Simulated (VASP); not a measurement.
Calculation: LDA (Ceperley-Alder, Perdew-Zunger), VASP's LDA PAW potentials (set 64) (plane waves; VASP).

VASP input:

INCAR:
```
PREC  =  Accurate
EDIFF  =  1E-6
LWAVE  =  F
ALGO  =  Normal   # blocked Davidson
SYSTEM  =  NbO2
LCHARG  =  F
LASPH  =  T   # aspherical one-centre terms
LREAL  =  F   # projection in real space or not
NELM  =  100   # most electronic steps
ISIF  =  2
LMAXMIX  =  4   # l cut-off of mixed one-centre charges
SIGMA  =  0.136
ISMEAR  =  0   # Gaussian
ENCUT  =  400
```

File KPOINTS:
```
Automatic mesh
0
Gamma
6 6 11
0 0 0
```

### POSCAR
```
NbO2
1
    4.9773300000     0.0000000000     0.0000000000
    0.0000000000     4.9773300000     0.0000000000
    0.0000000000     0.0000000000     2.9277700000
Nb O
2 4
Direct
  0.5000000000   0.5000000000   0.5000000000
  0.0000000000   0.0000000000   0.0000000000
  0.7118300000   0.7118300000   0.0000000000
  0.2881700000   0.2881700000   0.0000000000
  0.7881700000   0.2118300000   0.5000000000
  0.2118300000   0.7881700000   0.5000000000
```

POTCAR, in this order: Nb_sv O (LDA.64 set). Program: vasp_std.

Output of the run:

OSZICAR:
```
       N       E                     dE             d eps       ncg     rms          rms(c)
DAV:   1     0.489394189601E+03    0.48939E+03   -0.24761E+04  3640   0.141E+03
DAV:   2    -0.343656658862E+02   -0.52376E+03   -0.51251E+03  5042   0.574E+02
DAV:   3    -0.696593358933E+02   -0.35294E+02   -0.34857E+02  5776   0.133E+02
DAV:   4    -0.718788086589E+02   -0.22195E+01   -0.22056E+01  6076   0.268E+01
DAV:   5    -0.719410802474E+02   -0.62272E-01   -0.61914E-01  5648   0.415E+00    0.213E+01
DAV:   6    -0.615889276268E+02    0.10352E+02   -0.66937E+01  5118   0.517E+01    0.854E+00
DAV:   7    -0.611999640468E+02    0.38896E+00   -0.52558E+00  6094   0.150E+01    0.410E+00
DAV:   8    -0.611389468812E+02    0.61017E-01   -0.45769E-01  5868   0.426E+00    0.130E+00
DAV:   9    -0.611373261134E+02    0.16208E-02   -0.36211E-02  4968   0.161E+00    0.338E-01
DAV:  10    -0.611373017603E+02    0.24353E-04   -0.46210E-03  5380   0.534E-01    0.510E-02
DAV:  11    -0.611373204780E+02   -0.18718E-04   -0.24434E-04  6422   0.105E-01    0.216E-02
DAV:  12    -0.611373135305E+02    0.69475E-05   -0.48807E-05  4782   0.408E-02    0.927E-03
DAV:  13    -0.611373121067E+02    0.14238E-05   -0.17714E-05  5694   0.378E-02    0.776E-03
DAV:  14    -0.611373118487E+02    0.25795E-06   -0.89409E-07  2844   0.103E-02
   1 F= -.61137312E+02 E0= -.61124066E+02  d E =-.264918E-01
```

File OUTCAR:
```
------------------------ aborting loop because EDIFF is reached ----------------------------------------
  FORCE on cell =-STRESS in cart. coord.  units (eV):
  Direction    XX          YY          ZZ          XY          YZ          ZX
  --------------------------------------------------------------------------------------
  Total       -8.6951510     -8.6951510     -9.0516310      0.0000000      0.0000000      0.0000000
  in kB     -192.0692695   -192.0692695   -199.9436415      0.0000000      0.0000000      0.0000000
  external PRESSURE =    -194.6940602 kB  Pullay stress =       0.0000000 kB
  volume of cell :       72.53
      direct lattice vectors                 reciprocal lattice vectors
     4.977330000  0.000000000  0.000000000     0.200910930  0.000000000  0.000000000
     0.000000000  4.977330000  0.000000000     0.000000000  0.200910930  0.000000000
     0.000000000  0.000000000  2.927770000     0.000000000  0.000000000  0.341556885
  FREE ENERGIE OF THE ION-ELECTRON SYSTEM (eV)
  ---------------------------------------------------
  free  energy   TOTEN  =       -61.1373118487 eV

  energy  without entropy=      -61.1108200777  energy(sigma->0) =      -61.12406596
```
(Selected blocks of OUTCAR.)

At this cut-off the stress carries a Pulay error, which pulls relaxed volumes low.

The structure comes from a computed database's NbO2 entry (P4_2/mnm); how it stands against other phases isn't given here. The cell was not relaxed at this level.
